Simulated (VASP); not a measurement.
A convergence study with VASP on CrB (space group Cmcm): one setting is varied, all else stays as given below, so the limit is that of these other settings.

```
CELL_PARAMETERS angstrom
      1.45169    -3.89914     0.00000
      1.45169     3.89914     0.00000
      0.00000     0.00000     2.90195
ATOMIC_POSITIONS crystal
  Cr 0.85462 0.14538 0.75000
  Cr 0.14538 0.85462 0.25000
  B  0.56494 0.43506 0.75000
  B  0.43506 0.56494 0.25000
```

Method: PBEsol GGA, VASP's PBE PAW potentials (set 64) (plane waves; VASP). The tightest run used: 700 eV cut-off, 17×17×16 Monkhorst-Pack mesh, first-order Methfessel-Paxton smearing of 0.10 eV, potentials Cr_pv B.

```csv
setting,E (eV/atom),pressure (GPa),largest force (eV/Å),irreducible k-points
1×1×1 mesh,-7.6578,18.67,6.182,1
2×2×2 mesh,-9.1916,-1.52,1.240,2
3×3×3 mesh,-9.2124,-2.94,0.512,8
```

These are the cheaper rows. Estimate the results at 17×17×16 mesh, and how far the last row shown lies from them.

| quantity | tightest run | last row shown is off by |
|---|---|---|
| E (eV/atom) | -9.2170 | 0.0046 |
| pressure (GPa) | -3.08 | 0.14 |
| largest force (eV/Å) | 0.037 | 0.475 |

The structure comes from a computed database's CrB entry (Cmcm); how it stands against other phases isn't given here. The cell was not relaxed at this level. The run is not spin-polarised, so no magnetic state was tried.
